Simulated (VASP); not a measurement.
VASP 6.6.1 run: NiSe2

INCAR

```
EDIFF = 1E-9
NELM = 120
ENCUT = 520
PREC = Single
ISIF = 2
ISMEAR = -1
LASPH = .TRUE.
LCHARG = .FALSE.
SIGMA = 0.02
NBANDS = 18
IBRION = -1
LWAVE = .FALSE.
LREAL = .FALSE.
GGA = PS
NSW = 0
```

KPOINTS

```
KPOINTS created by Atomic Simulation Environment
0
Gamma
8 8 8
0 0 0
```

POSCAR

```
Ni Se
 1.0000000000000000
     0.0000000000000000    3.0028279742594504    3.0028279742594504
     3.0028279742594504    0.0000000000000000    3.0028279742594504
     3.0028279742594504    3.0028279742594504    0.0000000000000000
 Ni  Se
   1   2
Cartesian
 -0.0000000000000000  0.0000000000000000  0.0000000000000000
  1.5014139871297252  1.5014139871297252  1.5014139871297252
  4.5042419613891758  4.5042419613891758  4.5042419613891758
```

The recommended PBE PAW datasets give the neutral cell 22 valence electrons.

Command

```
mpirun -np 1 vasp_std
```

OSZICAR

```
N       E                     dE             d eps       ncg     rms          rms(c)
DAV:   1     0.129681988014E+03    0.12968E+03   -0.97514E+03  1044   0.121E+03
DAV:   2    -0.417829324555E+01   -0.13386E+03   -0.12743E+03  1168   0.253E+02
DAV:   3    -0.147622088202E+02   -0.10584E+02   -0.10318E+02  1222   0.755E+01
DAV:   4    -0.150042583225E+02   -0.24205E+00   -0.24073E+00  1258   0.110E+01
DAV:   5    -0.150078379121E+02   -0.35796E-02   -0.35791E-02  1330   0.145E+00    0.144E+01
DAV:   6    -0.221034766090E+02   -0.70956E+01   -0.47134E+01  1122   0.123E+02    0.271E+01
DAV:   7    -0.142925382834E+02    0.78109E+01   -0.10865E+01  1206   0.775E+01    0.701E+00
DAV:   8    -0.138492140828E+02    0.44332E+00   -0.36488E+00  1236   0.291E+01    0.340E+00
DAV:   9    -0.138292673584E+02    0.19947E-01   -0.62457E-01  1234   0.963E+00    0.937E-01
DAV:  10    -0.138251558903E+02    0.41115E-02   -0.15525E-02  1484   0.153E+00    0.579E-01
DAV:  11    -0.138226667239E+02    0.24892E-02   -0.56876E-03  1298   0.910E-01    0.152E-01
DAV:  12    -0.138226315465E+02    0.35177E-04   -0.18515E-04  1182   0.917E-02    0.103E-01
DAV:  13    -0.138225491288E+02    0.82418E-04   -0.21595E-04  1270   0.229E-01    0.139E-02
DAV:  14    -0.138225500263E+02   -0.89751E-06   -0.26801E-05  1550   0.464E-02    0.118E-02
DAV:  15    -0.138225492213E+02    0.80505E-06   -0.20256E-06  1404   0.207E-02    0.482E-03
DAV:  16    -0.138225492441E+02   -0.22792E-07   -0.64708E-07  1426   0.111E-02    0.474E-04
DAV:  17    -0.138225492719E+02   -0.27814E-07   -0.52569E-08  1182   0.156E-03    0.635E-04
DAV:  18    -0.138225492579E+02    0.13974E-07   -0.65624E-09  1048   0.122E-03    0.995E-05
DAV:  19    -0.138225492571E+02    0.83628E-09   -0.68171E-10   568   0.200E-04
   1 F= -.13822549E+02 E0= -.13820453E+02  d E =-.419330E-02
```

Standard output (part)

```
POSCAR found type information on POSCAR NiSe
 POSCAR found :  2 types and       3 ions
 LDA part: xc-table for (Slater+PW92), standard interpolation
 POSCAR, INCAR and KPOINTS ok, starting setup
 WAVECAR not read
 entering main loop
```

From OUTCAR

```
k-points           NKPTS =     29   k-points in BZ     NKDIM =     29   number of bands    NBANDS=     18

   NELECT =      22.0000    total number of electrons

   dimension x,y,z NGX =    32 NGY =   32 NGZ =   32
   dimension x,y,z NGXF=    32 NGYF=   32 NGZF=   32

  energy-cutoff  :      520.00
  volume of cell :       54.15
      direct lattice vectors                 reciprocal lattice vectors
     0.000000000  3.002827974  3.002827974    -0.166509705  0.166509705  0.166509705
     3.002827974  0.000000000  3.002827974     0.166509705 -0.166509705  0.166509705
     3.002827974  3.002827974  0.000000000     0.166509705  0.166509705 -0.166509705

 k-points in reciprocal lattice and weights: KPOINTS created by Atomic Simulation Env
   0.00000000  0.00000000  0.00000000       0.002
   0.12500000  0.00000000  0.00000000       0.016
   0.25000000  0.00000000  0.00000000       0.016
   0.37500000  0.00000000  0.00000000       0.016
   0.50000000  0.00000000  0.00000000       0.008
   0.12500000  0.12500000  0.00000000       0.012
   0.25000000  0.12500000  0.00000000       0.047
   0.37500000  0.12500000  0.00000000       0.047
   ...

 E-fermi :   6.2914

 k-point     1 :       0.0000    0.0000    0.0000
  band No.  band energies     occupation
      1      -9.8395      2.00000
      2      -4.9952      2.00000
      3       1.0529      2.00000
      4       1.0529      2.00000
      5       1.0529      2.00000
      6       4.1906      2.00000
      7       4.1906      2.00000
      8       5.7906      2.00000
      9       5.7906      2.00000
     10       5.7907      2.00000
     11       6.0593      1.99998
     12       6.0593      1.99998
     13       6.0593      1.99998
     14       9.7050      0.00000
     15       9.7050      0.00000
     16       9.7050      0.00000
     17      10.1104      0.00000
     18      13.3874      0.00000

 k-point     2 :       0.1250    0.0000    0.0000
  band No.  band energies     occupation
      1      -9.6966      2.00000
      2      -5.2726      2.00000
      3       1.1269      2.00000
      4       1.1269      2.00000
      5       1.3207      2.00000
      6       4.0520      2.00000
      7       4.0520      2.00000
      8       4.7417      2.00000
      9       5.3864      2.00000
     10       5.3864      2.00000
     11       6.1006      1.99986
     12       6.1923      1.98595
     13       6.1923      1.98595
     14       9.8686      0.00000
     15      10.1184      0.00000
     16      10.1184      0.00000
     17      11.1279      0.00000
     18      13.9383      0.00000

 k-point     3 :       0.2500    0.0000    0.0000
  band No.  band energies     occupation
      1      -9.2791      2.00000
      2      -5.9687      2.00000
      3       1.3432      2.00000
      4       1.3432      2.00000
      5       1.8866      2.00000
      6       3.5183      2.00000
      7       3.6756      2.00000
      8       3.6756      2.00000
      9       4.8037      2.00000
     10       4.8037      2.00000
     11       5.5718      2.00000
     12       6.2402      1.85600
     13       6.2402      1.85592
     14      10.4121      0.00000
     15      11.2125      0.00000
     16      11.2125      0.00000
     17      13.1400      0.00000
     18      15.3940      0.00000

 ...

  Total       -1.1970439     -1.1970439     -1.1970439      0.0000000      0.0000000     -0.0000000
  in kB      -35.4159837    -35.4159837    -35.4159837      0.0000000      0.0000000     -0.0000000
  external PRESSURE =     -35.4159837 kB  Pullay stress =       0.0000000 kB

 POSITION                                       TOTAL-FORCE (eV/Angst)
 -----------------------------------------------------------------------------------
      0.00000      0.00000      0.00000        -0.000000     -0.000000      0.000000
      1.50141      1.50141      1.50141         0.000000      0.000000      0.000000
      4.50424      4.50424      4.50424        -0.000000     -0.000000     -0.000000
 -----------------------------------------------------------------------------------
    total drift:                                0.000000     -0.000000     -0.000000

  FREE ENERGIE OF THE ION-ELECTRON SYSTEM (eV)
  ---------------------------------------------------
  free  energy   TOTEN  =       -13.8225492571 eV

  energy  without entropy=      -13.8183559549  energy(sigma->0) =      -13.82045261
```

It converged. Results: gap between bands v and c on the k mesh -1.97 eV (bands overlap: a metal); least direct gap on the k mesh 0.00 eV; pressure -3.5 GPa. Band v is the last that the valence electrons fill when counted band by band, and c is the next.

On sound settings PBEsol gives a gap of -1.97 eV on its mesh and a pressure of -3.5 GPa for the intended cell.

The run took about 34 s on one core of a shared host (Intel Xeon Platinum 8488C) and held 0.14 GiB at most.
